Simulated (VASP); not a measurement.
# SrGe3Pt (Pm-3m) in VASP: a series of runs

SrGe3Pt is run at these levels: r2SCAN; tasks: single point, relaxation of cell and atoms.

Program: VASP 6.6.1. These are calculated values, not measurements. Logs are shortened: lines on timing, memory, paths and dates and some standing lists are left out, and cuts for length are marked.

## (1) The cell of the first run

Symmetry: Pm-3m, No. 221, cubic system. Conventional cell: a = 4.978 Å, b = 4.978 Å, c = 4.978 Å, α = 90.00°, β = 90.00°, γ = 90.00°. Within 4.6 Å of Sr (site symmetry m-3m) lie 12 Ge at 3.52 Å and 8 Pt at 4.31 Å. Ge (site symmetry 4/mmm) has 2 Pt at 2.49 Å within 3.3 Å. Within 3.3 Å of Pt (site symmetry m-3m) lie 6 Ge at 2.49 Å.

## (2) Single point, r2SCAN

File POSCAR:

```
SrGe3Pt
1.0
    4.9783131120      0.0000000000      0.0000000000
    0.0000000000      4.9783131120      0.0000000000
    0.0000000000      0.0000000000      4.9783131120
Sr Ge Pt
1 3 1
Direct
    0.0000000000      0.0000000000      0.0000000000
    0.0000000000      0.5000000000      0.5000000000
    0.5000000000      0.0000000000      0.5000000000
    0.5000000000      0.5000000000      0.0000000000
    0.5000000000      0.5000000000      0.5000000000
```

File INCAR.step1:

```
SYSTEM = SrGe3Pt
PREC     = Accurate       ! precision mode
ENCUT    = 520            ! plane-wave cutoff, eV
ISMEAR   = 0              ! smearing method
SIGMA    = 0.1            ! smearing width, eV
LREAL    = .FALSE.        ! projectors in reciprocal space
LASPH    = .TRUE.         ! aspherical terms in the spheres
NELM     = 60             ! most SCF steps
NBANDS   = 39             ! bands
GGA      = PE             ! functional
ALGO     = Normal         ! electronic algorithm
EDIFF    = 1E-4           ! SCF threshold, eV
LWAVE    = .TRUE.         ! write WAVECAR
LCHARG   = .FALSE.        ! write CHGCAR
```

File INCAR.step2:

```
SYSTEM = SrGe3Pt
PREC     = Accurate       ! precision mode
ENCUT    = 520            ! plane-wave cutoff, eV
EDIFF    = 1E-6           ! SCF threshold, eV
ISMEAR   = 0              ! smearing method
SIGMA    = 0.1            ! smearing width, eV
LREAL    = .FALSE.        ! projectors in reciprocal space
LASPH    = .TRUE.         ! aspherical terms in the spheres
NELM     = 60             ! most SCF steps
ALGO     = Normal         ! electronic algorithm
ISIF     = 2              ! what is computed and relaxed
LWAVE    = .FALSE.        ! write WAVECAR
LCHARG   = .TRUE.         ! write CHGCAR
METAGGA  = R2SCAN         ! meta-GGA
LMIXTAU  = .TRUE.       
LELF     = .TRUE.         ! ELF
LVHAR    = .TRUE.       
NBANDS   = 39             ! bands
ISTART   = 1
```

File KPOINTS:

```
regular mesh
0
G
  8 8 8
  0 0 0
```

Potentials or basis: VASP PAW PBE potentials, release 64 (Sr_sv, Ge_d, Pt).

The run is started by

```
> cat potpaw_PBE.64/Sr_sv/POTCAR potpaw_PBE.64/Ge_d/POTCAR potpaw_PBE.64/Pt/POTCAR > POTCAR
> cp INCAR.step1 INCAR
> mpirun -np 1 vasp_std > vasp.out
> cp INCAR.step2 INCAR
> mpirun -np 1 vasp_std > vasp.out
```

OUTCAR:

```text
SYSTEM = SrGe3Pt
   PREC = Accurate
   ENCUT = 520
   EDIFF = 1E-6
   ISMEAR = 0
   LREAL = .FALSE.
   LASPH = .TRUE.
   NELM = 60
   ISIF = 2
   METAGGA = R2SCAN
   ISTART = 1

 ion  position               nearest neighbor table
   1  0.000  0.000  0.000-   2 3.52   3 3.52   4 3.52   2 3.52   3 3.52   2 3.52   4 3.52   2 3.52
                             3 3.52   4 3.52   3 3.52   4 3.52   5 4.31   5 4.31   5 4.31   5 4.31
   2  0.000  0.500  0.500-   5 2.49   5 2.49   1 3.52   1 3.52   1 3.52   1 3.52
   3  0.500  0.000  0.500-   5 2.49   5 2.49   1 3.52   1 3.52   1 3.52   1 3.52
   4  0.500  0.500  0.000-   5 2.49   5 2.49   1 3.52   1 3.52   1 3.52   1 3.52
   5  0.500  0.500  0.500-   2 2.49   3 2.49   4 2.49   4 2.49   3 2.49   2 2.49   1 4.31   1 4.31
                             1 4.31   1 4.31   1 4.31   1 4.31   1 4.31   1 4.31

  LATTYP: Found a simple cubic cell.
 ALAT       =     4.9783131120

  Lattice vectors:

 A1 = (   4.9783131120,   0.0000000000,   0.0000000000)
 A2 = (   0.0000000000,   4.9783131120,   0.0000000000)
 A3 = (   0.0000000000,   0.0000000000,   4.9783131120)

Analysis of symmetry for initial positions (statically):
=====================================================================
 Subroutine PRICEL returns:
 Original cell was already a primitive cell.

 Routine SETGRP: Setting up the symmetry group for a
 simple cubic supercell.

 Subroutine GETGRP returns: Found 48 space group operations
 (whereof 48 operations were pure point group operations)
 out of a pool of 48 trial point group operations.

The static configuration has the point symmetry O_h .

Analysis of symmetry for dynamics (positions and initial velocities):
=====================================================================
 Subroutine PRICEL returns:
 Original cell was already a primitive cell.

 Routine SETGRP: Setting up the symmetry group for a
 simple cubic supercell.

 Subroutine GETGRP returns: Found 48 space group operations
 (whereof 48 operations were pure point group operations)
 out of a pool of 48 trial point group operations.

The dynamic configuration has the point symmetry O_h .

 Subroutine INISYM returns: Found 48 space group operations
 (whereof 48 operations are pure point group operations),
 and found     1 'primitive' translations

----------------------------------------------------------------------------------------

                                     Primitive cell

  volume of cell :     123.3805

  direct lattice vectors                    reciprocal lattice vectors
     4.978313112  0.000000000  0.000000000     0.200871254  0.000000000  0.000000000
     0.000000000  4.978313112  0.000000000     0.000000000  0.200871254  0.000000000
     0.000000000  0.000000000  4.978313112     0.000000000  0.000000000  0.200871254

  length of vectors
     4.978313112  4.978313112  4.978313112     0.200871254  0.200871254  0.200871254

  position of ions in fractional coordinates (direct lattice)
     0.000000000  0.000000000  0.000000000
     0.000000000  0.500000000  0.500000000
     0.500000000  0.000000000  0.500000000
     0.500000000  0.500000000  0.000000000
     0.500000000  0.500000000  0.500000000

  ion indices of the primitive-cell ions
   primitive index   ion index
                 1           1
                 2           2
                 3           3
                 4           4
                 5           5

----------------------------------------------------------------------------------------

 KPOINTS: regular mesh

Automatic generation of k-mesh.
 Grid dimensions read from file:
 generate k-points for:    8    8    8

 Generating k-lattice:

  Cartesian coordinates                     Fractional coordinates (reciprocal lattice)
     0.025108907  0.000000000  0.000000000     0.125000000  0.000000000  0.000000000
     0.000000000  0.025108907  0.000000000     0.000000000  0.125000000  0.000000000
     0.000000000  0.000000000  0.025108907     0.000000000  0.000000000  0.125000000

  Length of vectors
     0.025108907  0.025108907  0.025108907

  Shift w.r.t. Gamma in fractional coordinates (k-lattice)
     0.000000000  0.000000000  0.000000000

 Subroutine IBZKPT returns following result:
 ===========================================

 Found     35 irreducible k-points:

 Following reciprocal coordinates:
            Coordinates               Weight
  0.000000  0.000000  0.000000      1.000000
  0.125000  0.000000  0.000000      6.000000
  0.250000  0.000000  0.000000      6.000000
  0.375000  0.000000  0.000000      6.000000
  0.500000  0.000000  0.000000      3.000000
  0.125000  0.125000  0.000000     12.000000
[... 16 lines left out ...]
  0.375000  0.375000  0.125000     24.000000
  0.500000  0.375000  0.125000     24.000000
 [... further k-points ...]
   k-points           NKPTS =     35   k-points in BZ     NKDIM =     35   number of bands    NBANDS=     39
   number of dos      NEDOS =    301   number of ions     NIONS =      5
   total plane-waves  NPLWV =  64000
   dimension x,y,z NGX =    40 NGY =   40 NGZ =   40
   dimension x,y,z NGXF=    80 NGYF=   80 NGZF=   80
   ions per type =               1   3   1
   NGX,Y,Z   is equivalent  to a cutoff of  13.36, 13.36, 13.36 a.u.
   NGXF,Y,Z  is equivalent  to a cutoff of  26.72, 26.72, 26.72 a.u.
 SYSTEM =  SrGe3Pt
   PREC   = accura    normal or accurate (medium, high low for compatibility)
   ISTART =      1    job   : 0-new  1-cont  2-samecut
   ICHARG =      0    charge: 1-file 2-atom 10-const
   ISPIN  =      1    spin polarized calculation?
   LNONCOLLINEAR =      F non collinear calculations
   LSORBIT =      F    spin-orbit coupling
   LASPH  =      T    aspherical Exc in radial PAW
   ENCUT  =  520.0 eV  38.22 Ry    6.18 a.u.   9.26  9.26  9.26*2*pi/ulx,y,z
   NELM   =     60;   NELMIN=  2; NELMDL=  0     # of ELM steps
   EDIFF  = 0.1E-05   stopping-criterion for ELM
   LREAL  =      F    real-space projection
   EDIFFG = 0.1E-04   stopping-criterion for IOM
   NSW    =      0    number of steps for IOM
   IBRION =     -1    ionic relax: 0-MD 1-quasi-New 2-CG
   NFREE  =      0    steps in history (QN), initial steepest desc. (CG)
   ISIF   =      2    stress and relaxation
   ISYM   =      2    0-nonsym 1-usesym 2-fastsym
   POTIM  = 0.5000    time-step for ionic-motion
   TEBEG  =    0.0;   TEEND  =   0.0 temperature during run
   PSTRESS=    0.0 pullay stress
   NELECT =      62.0000    total number of electrons
   NUPDOWN=      -1.0000    fix difference up-down
   EMIN   =  10.00;   EMAX   =-10.00  energy-range for DOS
   EFERMI =   0.00;   METHOD = LEGACY
   ISMEAR =     0;   SIGMA  =   0.10  broadening in eV -4-tet -1-fermi 0-gaus
   EFERMI_NEDOS =   21; number of points for ismear=-14 and -15
   IALGO  =     38    algorithm
   IMIX   =      4    mixing-type and parameters
     AMIX     =   0.40;   BMIX     =  1.00
     AMIX_MAG =   1.60;   BMIX_MAG =  1.00
  volume/ion in A,a.u.               =      24.68       166.52
  Fermi-wavevector in a.u.,A,eV,Ry     =   1.301537  2.459548 23.048250  1.693999
  Thomas-Fermi vector in A             =   2.432664
   LORBIT       =      0    0 simple, 1 ext, 2 COOP (PROOUT), +10 PAW based schemes
   METAGGA = R2SCAN    functional components
   LHFCALC =     F    Hartree Fock is set to
   AEXX    =    0.0000 exact exchange contribution
   IVDW    =     0    specifies the selected vdW correction
   LEPSILON=     F    determine dielectric tensor
   LRPA    =     F    only Hartree local field effects (RPA)
 non-spin polarized calculation
 Gauss-broadening in eV      SIGMA  =   0.10
  energy-cutoff  :      520.00
  volume of cell :      123.38
 maximum number of plane-waves:      3362
 NGX is ok and might be reduce to    40
   NGX = 19   NGY = 19   NGZ = 19

 number of electron      61.9999967 magnetization

 Free energy of the ion-electron system (eV)
  ---------------------------------------------------
  ext. energy  EPLUGINS =         0.00000000
  ---------------------------------------------------
  free energy    TOTEN  =      -108.16357250 eV

  energy without entropy =     -108.15469694  energy(sigma->0) =     -108.15913472

 E-fermi :   4.7835     XC(G=0): -10.8407

 val. band max:        4.7353415171   @ k =   0.3750   0.3750   0.0000
 cond. band min:       4.8637966529   @ k =   0.3750   0.2500   0.1250
 fundamental gap:      0.1284551358
 Fermi energy:         4.7834536830

 k-point     1 :       0.0000    0.0000    0.0000
  band No.  band energies     occupation
      1     -32.3604      2.00000
      2     -20.6478      2.00000
      3     -20.6346      2.00000
      4     -20.6346      2.00000
      5     -20.6294      2.00000
      6     -20.6294      2.00000
[... 31 lines left out ...]
     38       7.8088      0.00000
     39       7.8088      0.00000

 k-point     2 :       0.1250    0.0000    0.0000
  band No.  band energies     occupation
      1     -32.3603      2.00000
      2     -20.6466      2.00000
      3     -20.6346      2.00000
      4     -20.6331      2.00000
      5     -20.6292      2.00000
      6     -20.6292      2.00000
[... 31 lines left out ...]
     38       8.2138      0.00000
     39       8.4464      0.00000

 k-point     3 :       0.2500    0.0000    0.0000
  band No.  band energies     occupation
      1     -32.3600      2.00000
      2     -20.6447      2.00000
      3     -20.6345      2.00000
      4     -20.6289      2.00000
      5     -20.6289      2.00000
      6     -20.6287      2.00000
[... 31 lines left out ...]
     38       8.5731      0.00000
     39       8.8242      0.00000

 k-point     4 :       0.3750    0.0000    0.0000
  band No.  band energies     occupation
      1     -32.3598      2.00000
      2     -20.6438      2.00000
      3     -20.6345      2.00000
      4     -20.6286      2.00000
      5     -20.6286      2.00000
      6     -20.6281      2.00000
[... 31 lines left out ...]
     38       8.5652      0.00000
     39       9.9050      0.00000
[... 754 lines left out ...]
     38       9.4595      0.00000
     39      10.2850      0.00000

 k-point    23 :       0.3750    0.3750    0.1250
  band No.  band energies     occupation
      1     -32.3591      2.00000
      2     -20.6366      2.00000
      3     -20.6322      2.00000
      4     -20.6273      2.00000
      5     -20.6249      2.00000
      6     -20.6240      2.00000
[... 31 lines left out ...]
     38       9.7513      0.00000
     39       9.8767      0.00000

 k-point    24 :       0.5000    0.3750    0.1250
  band No.  band energies     occupation
      1     -32.3590      2.00000
      2     -20.6364      2.00000
      3     -20.6324      2.00000
      4     -20.6272      2.00000
      5     -20.6245      2.00000
      6     -20.6237      2.00000
[... 31 lines left out ...]
     38       9.8242      0.00000
     39      10.5013      0.00000

 [... further k-points ...]
[... 5 lines left out ...]
  --------------------------------------------------------------------------------------
  -------------------------------------------------------------------------------------
  Total       -0.0031817     -0.0031817     -0.0031817      0.0000000      0.0000000     -0.0000000
  in kB       -0.0413158     -0.0413158     -0.0413158      0.0000000      0.0000000     -0.0000000
  external PRESSURE =      -0.0413158 kB  Pullay stress =       0.0000000 kB

 VOLUME and BASIS-vectors are now :
 -----------------------------------------------------------------------------
  energy-cutoff  :      520.00
  volume of cell :      123.38
      direct lattice vectors                 reciprocal lattice vectors
     4.978313112  0.000000000  0.000000000     0.200871254  0.000000000  0.000000000
     0.000000000  4.978313112  0.000000000     0.000000000  0.200871254  0.000000000
     0.000000000  0.000000000  4.978313112     0.000000000  0.000000000  0.200871254

 POSITION                                       TOTAL-FORCE (eV/Angst)
 -----------------------------------------------------------------------------------
      0.00000      0.00000      0.00000         0.000000      0.000000      0.000000
      0.00000      2.48916      2.48916         0.000000      0.000000      0.000000
      2.48916      0.00000      2.48916         0.000000      0.000000      0.000000
      2.48916      2.48916      0.00000         0.000000      0.000000      0.000000
      2.48916      2.48916      2.48916         0.000000      0.000000      0.000000
 -----------------------------------------------------------------------------------
    total drift:                               -0.000000     -0.000000     -0.000000

  FREE ENERGIE OF THE ION-ELECTRON SYSTEM (eV)
  ---------------------------------------------------
  free  energy   TOTEN  =      -108.1635725026 eV

  energy  without entropy=     -108.1546969425  energy(sigma->0) =     -108.15913472
```

Run time: 14 min. Hardware: 1 thread of Intel Xeon 8259CL, shared host; peak memory 0.37 GiB.

Results:

```
Free energy            : -108.1636 eV
Pressure               : 0.0 GPa
Band gap on the k mesh : zero (bands 31 and 32 overlap by 1.06 eV)
```

Caveat: the PAW data sets were made with another functional, which shifts forces and pressure a little; spin-orbit coupling is left out, which moves the levels of the heavy elements.

(Part 1 of 2 ends here.)

The gap in the log of VASP goes by the Fermi energy; the results here count the filled bands.